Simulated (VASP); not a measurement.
Here is the system:

```yaml
crystal:
  lattice:
    - [4.49078, 0.00000, 0.00000]
    - [0.00000, 4.49078, 0.00000]
    - [0.00000, 0.00000, 4.49078]
  atoms:
    - { symbol: Cs, position: [0.00000, 0.00000, 0.00000] }
    - { symbol: Cd, position: [0.50000, 0.50000, 0.50000] }
    - { symbol: F, position: [0.00000, 0.50000, 0.50000] }
    - { symbol: F, position: [0.50000, 0.00000, 0.50000] }
    - { symbol: F, position: [0.50000, 0.50000, 0.00000] }
```

Computed with r2SCAN meta-GGA, VASP's PBE PAW potentials (set 64) (plane waves; VASP). Numerical set-up: 520 eV cut-off, 6×6×6 Γ-centred mesh, Gaussian smearing of 0.010 eV, potentials Cs_sv Cd F.

### Question
Give the direction-averaged independent-particle dielectric function (no local fields, no excitons; a broadening of 0.1 eV leaves a tail below the gap, and fine structure carries the noise of the k-mesh).

### Answer

```
ħω (eV)    ε₁    ε₂
-------  ----  ----
0.00     2.50  0.00
0.30     2.50  0.00
0.70     2.51  0.00
1.00     2.51  0.00
1.40     2.52  0.00
1.80     2.54  0.01
2.10     2.56  0.01
2.50     2.58  0.01
2.80     2.61  0.01
3.20     2.64  0.01
3.60     2.69  0.01
3.90     2.74  0.02
4.30     2.81  0.02
4.60     2.89  0.03
5.00     3.04  0.06
5.40     3.17  0.14
5.70     3.45  0.45
6.10     3.14  0.70
6.50     3.10  0.51
6.80     3.93  0.92
7.20     2.86  1.93
7.50     2.64  1.06
7.90     2.77  1.21
8.30     2.75  1.05
8.60     2.61  1.06
9.00     2.60  0.55
9.30     3.26  1.06
9.70     2.85  1.40
10.10    2.82  1.45
10.40    2.67  2.05
10.80    1.77  1.41
11.20    2.48  0.74
```
ε₂ peaks at 6.4 eV (height 0.7), 7.2 eV (height 1.9), 8.0 eV (height 1.3), 8.7 eV (height 1.2), 10.5 eV (height 2.1); ε₁(0) averages 2.50, so the electronic refractive index below the gap tends to √2.50 = 1.58.

The structure comes from a computed database's CsCdF3 entry (Pm-3m); how it stands against other phases isn't given here. It was relaxed first.
